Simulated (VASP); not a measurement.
All values below come from PBE GGA, VASP's PBE PAW potentials (set 64) (plane waves; VASP).

A VASP calculation is set up with these files.

File KPOINTS:
```
kpoints
0
Gamma
  4 4 3
0 0 0
```

**INCAR**
```
ALGO=Normal
EDIFF=1E-8
ENCUT=350
GGA=PE
ISMEAR=0
LASPH=T
LCHARG=F
LREAL=F
LWAVE=T
NELM=100
PREC=Normal
SIGMA=0.01
SYSTEM=Te
```

POSCAR:
```
Te
4.601350
  1.0000000000   0.0000000000   0.0000000000
 -0.5000000000   0.8660254056   0.0000000000
  0.0000000000   0.0000000000   1.2822454280
Te
3
direct
  0.2567000000   0.0000000000   0.3333330000
  0.0000000000   0.2567000000   0.6666670000
  0.7433000000   0.7433000000   0.0000000000
```

POTCAR, in this order: Te_GW (PBE.64 set). Program: vasp_std.

Output of the run:

File OUTCAR:
```
 ion  position               nearest neighbor table
   1  0.257  0.000  0.333-   3 2.84   2 2.84   3 3.59   3 3.59   2 3.59   2 3.59
   2  0.000  0.257  0.667-   3 2.84   1 2.84   3 3.59   3 3.59   1 3.59   1 3.59
   3  0.743  0.743  0.000-   1 2.84   2 2.84   1 3.59   2 3.59   2 3.59   1 3.59
  LATTYP: Found a hexagonal cell.
 ALAT       =     4.6013500000
 C/A-ratio  =     1.2822454280
 Subroutine PRICEL returns:
 Original cell was already a primitive cell.
 Subroutine GETGRP returns: Found  6 space group operations
The static configuration has the point symmetry C_2 .
 The point group associated with its full space group is D_3 .
The dynamic configuration has the point symmetry C_2 .
 Subroutine INISYM returns: Found  6 space group operations
 Subroutine IBZKPT returns following result:
 Found      9 irreducible k-points:

 Following reciprocal coordinates:
            Coordinates               Weight
  0.000000  0.000000  0.000000      1.000000
  0.250000  0.000000  0.000000      6.000000
  0.500000  0.000000  0.000000      3.000000
  0.250000  0.250000  0.000000      6.000000
  0.000000  0.000000  0.333333      2.000000
  0.250000  0.000000  0.333333      6.000000
...
```

OSZICAR:
```
       N       E                     dE             d eps       ncg     rms          rms(c)
DAV:   1     0.741205761191E+02    0.74121E+02   -0.53144E+03   234   0.820E+02
DAV:   2    -0.368105072115E+01   -0.77802E+02   -0.74280E+02   356   0.157E+02
DAV:   3    -0.911346148527E+01   -0.54324E+01   -0.53829E+01   269   0.446E+01
DAV:   4    -0.944432088585E+01   -0.33086E+00   -0.33045E+00   361   0.136E+01
DAV:   5    -0.944786009827E+01   -0.35392E-02   -0.35391E-02   289   0.159E+00    0.177E+00
DAV:   6    -0.942402949906E+01    0.23831E-01   -0.22703E-02   269   0.103E+00    0.107E+00
DAV:   7    -0.941750500628E+01    0.65245E-02   -0.39760E-02   293   0.137E+00    0.121E-01
DAV:   8    -0.941773044823E+01   -0.22544E-03   -0.71544E-03   269   0.557E-01    0.347E-02
DAV:   9    -0.941780444465E+01   -0.73996E-04   -0.45842E-04   323   0.183E-01    0.201E-02
DAV:  10    -0.941781650036E+01   -0.12056E-04   -0.73315E-05   312   0.586E-02    0.393E-03
DAV:  11    -0.941781628014E+01    0.22021E-06   -0.72057E-06   308   0.189E-02    0.313E-03
DAV:  12    -0.941781636553E+01   -0.85388E-07   -0.10206E-06   279   0.680E-03    0.761E-04
DAV:  13    -0.941781619873E+01    0.16680E-06   -0.23671E-07   244   0.320E-03    0.315E-04
DAV:  14    -0.941781621724E+01   -0.18509E-07   -0.15763E-08   220   0.101E-03    0.130E-04
DAV:  15    -0.941781622339E+01   -0.61523E-08   -0.30241E-09   147   0.561E-04
   1 F= -.94178162E+01 E0= -.94178162E+01  d E =-.360702E-22
```

### OUTCAR
```
------------------------ aborting loop because EDIFF is reached ----------------------------------------
  FORCE on cell =-STRESS in cart. coord.  units (eV):
  Direction    XX          YY          ZZ          XY          YZ          ZX
  --------------------------------------------------------------------------------------
  Total        0.3317596      0.3317596      0.3950145      0.0000000      0.0000000      0.0000000
  in kB        4.9133356      4.9133356      5.8501373      0.0000000      0.0000000      0.0000000
  external PRESSURE =       5.2256028 kB  Pullay stress =       0.0000000 kB
  volume of cell :      108.18
      direct lattice vectors                 reciprocal lattice vectors
     4.601350000  0.000000000  0.000000000     0.217327523  0.125474104  0.000000000
    -2.300675000  3.984886000  0.000000000     0.000000000  0.250948208  0.000000000
     0.000000000  0.000000000  5.900060000     0.000000000  0.000000000  0.169489802
 POSITION                                       TOTAL-FORCE (eV/Angst)
 -----------------------------------------------------------------------------------
      1.18117      0.00000      1.96668         0.189637      0.000000     -0.000000
     -0.59058      1.02292      3.93338        -0.094819      0.164231      0.000000
      1.71009      2.96197      0.00000        -0.094819     -0.164231      0.000000
 -----------------------------------------------------------------------------------
    total drift:                                0.000264     -0.000344      0.000013
  FREE ENERGIE OF THE ION-ELECTRON SYSTEM (eV)
  ---------------------------------------------------
  free  energy   TOTEN  =        -9.4178162234 eV

  energy  without entropy=       -9.4178162234  energy(sigma->0) =       -9.41781622
```
(Selected blocks of OUTCAR.)

File OUTCAR:
```
 val. band max:        4.9457352119   @ k =   0.2500   0.2500   0.3333

 cond. band min:       5.8683757001   @ k =   0.0000   0.0000   0.3333


 Fermi energy:         5.0129012339

 k-point     1 :       0.0000    0.0000    0.0000
  band No.  band energies     occupation
      1      -8.1447      2.00000
      2      -4.9384      2.00000
      3      -4.9384      2.00000
      4       2.1373      2.00000
      5       2.3510      2.00000
      6       2.3510      2.00000
      7       3.6015      2.00000
      8       3.6015      2.00000
      9       4.5678      2.00000
     10       6.2744      0.00000
     11       6.2744      0.00000
     12       6.7788      0.00000
     13      10.2941      0.00000

 k-point     2 :       0.2500    0.0000    0.0000
  band No.  band energies     occupation
      1      -7.8189      2.00000
      2      -5.1362      2.00000
      3      -4.8722      2.00000
      4       0.8776      2.00000
      5       1.4852      2.00000
      6       1.9782      2.00000
      7       3.7094      2.00000
      8       4.1138      2.00000
      9       4.4051      2.00000
     10       6.2264      0.00000
     11       6.3869      0.00000
     12       7.1655      0.00000
     13       9.3359      0.00000

 k-point     3 :       0.5000    0.0000    0.0000
  band No.  band energies     occupation
      1      -7.3468      2.00000
      2      -5.5565      2.00000
      3      -4.7968      2.00000
      4       0.6245      2.00000
      5       1.0232      2.00000
      6       1.8994      2.00000
      7       2.1102      2.00000
      8       4.0585      2.00000
      9       4.3555      2.00000
     10       6.2612      0.00000
     11       6.3948      0.00000
     12       8.5708      0.00000
     13       8.8176      0.00000

 k-point     4 :       0.2500    0.2500    0.0000
  band No.  band energies     occupation
      1      -7.3669      2.00000
      2      -5.3353      2.00000
      3      -5.0258      2.00000
...
```

Unless said otherwise, spin-orbit coupling is left out, though it shifts the bands of the heavy elements here.

The structure comes from a computed database's Te entry (P3_121); how it stands against other phases isn't given here. The cell was not relaxed at this level. The band edges in the output are only those on the 4 × 4 × 3 mesh. It misses the zone corner H (1/3, 1/3, 1/2), near which trigonal tellurium has its valence band maximum and conduction band minimum, so the gap between the printed edges is much too large.
